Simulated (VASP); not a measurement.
Calculation: PBE GGA, VASP's PBE PAW potentials (set 64) (plane waves; VASP 6.6.1).

The input files of a VASP run:

INCAR:
```
# general
SYSTEM  = GeO2
PREC    = Accurate
ENCUT   = 520   # plane-wave cut-off (eV)
LREAL   = .False.
LASPH   = .True.   # aspherical one-centre terms

# electronic loop
EDIFF   = 1E-6   # SCF stop (eV)
NELM    = 100   # most electronic steps
ALGO    = Normal
LMAXMIX = 4

# smearing
ISMEAR  = 0
SIGMA   = 0.05   # width (eV)

# functional
GGA     = PE

# ions
IBRION  = 2   # conjugate gradients
NSW     = 60
ISIF    = 3
EDIFFG  = -0.02   # ionic stop

# output
LWAVE   = .False.
LCHARG  = .False.
```

File POSCAR:
```
GeO2
1
    2.5280379774    -4.3786905980     0.0000000000
    2.5280379774     4.3786905980    -0.0000000000
    0.0000000000     0.0000000000     5.7349121357
Ge O
3 6
Direct
  1.0000000000   0.4514818890   0.3333330000
  0.5485181110   0.5485181110   0.0000000000
  0.4514818890   1.0000000000   0.6666670000
  0.3025212441   0.3951057360   0.2441430008
  0.6048942640   0.9074155081   0.9108100008
  0.6974787559   0.0925844919   0.4225229992
  0.9074155081   0.6048942640   0.0891899992
  0.3951057360   0.3025212441   0.7558569992
  0.0925844919   0.6974787559   0.5774770008
```

KPOINTS:
```
Automatic mesh
0
Gamma
5 5 4
0 0 0
```

POTCAR, in this order: Ge_d O (PBE.64 set). Program: vasp_std.

Q: Predict the energy per atom (σ→0), volume per atom.

A: 
* **energy per atom (σ→0)**: -6.415 eV/atom
* **volume per atom**: 14.39 Å³/atom

**OSZICAR**
```
...
DAV:   1    -0.577344635602E+02   -0.15013E-02   -0.12464E+00  1848   0.720E+00    0.478E-01
DAV:   2    -0.577339587023E+02    0.50486E-03   -0.34078E-02  1898   0.131E+00    0.221E-01
DAV:   3    -0.577331813651E+02    0.77734E-03   -0.21188E-03  2340   0.493E-01    0.837E-02
DAV:   4    -0.577330706363E+02    0.11073E-03   -0.60846E-04  2520   0.236E-01    0.323E-02
DAV:   5    -0.577330690077E+02    0.16286E-05   -0.21344E-04  1768   0.113E-01    0.149E-02
DAV:   6    -0.577330671729E+02    0.18348E-05   -0.75489E-06  1932   0.199E-02    0.587E-03
DAV:   7    -0.577330665214E+02    0.65143E-06   -0.15340E-06  1058   0.111E-02
  17 F= -.57733067E+02 E0= -.57733067E+02  d E =-.801569E-03
```

The compound is GeO2 in the quartz structure, a metastable form; rutile is stable. This run relaxes it. Symmetry was kept, so distortions that lower it aren't found. The start is the result of an earlier pass.
